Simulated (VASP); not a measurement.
```yaml
crystal:
  lattice:
    - [3.97514, 0.00000, 0.00000]
    - [0.00000, 3.97514, 0.00000]
    - [0.00000, 0.00000, 3.97514]
  atoms:
    - { symbol: Tl, position: [0.00000, 0.00000, 0.00000] }
    - { symbol: Br, position: [0.50000, 0.50000, 0.50000] }
```

Calculation: SCAN meta-GGA, VASP's PBE PAW potentials (set 64) (plane waves; VASP). Numerical set-up: 400 eV cut-off, 8×8×8 Γ-centred mesh, tetrahedra with Blöchl corrections, potentials Tl_d Br.

Unless said otherwise, spin-orbit coupling is left out, though it shifts the bands of the heavy elements here.

Problem. Estimate the energy per atom (σ→0), band gap (over mesh and band path) with the smallest direct gap where there is one.

Solution. 
```yaml
band gap (over mesh and band path): 2.24 eV
smallest direct gap (over mesh and band path): 2.24 eV
energy per atom (σ→0): -46.739 eV/atom
```

Total energies compare only between runs with the same potentials, cut-off and functional.

The structure comes from a measured TlBr entry (Pm-3m) of the Crystallography Open Database, whose conditions weren't checked. It was relaxed first.
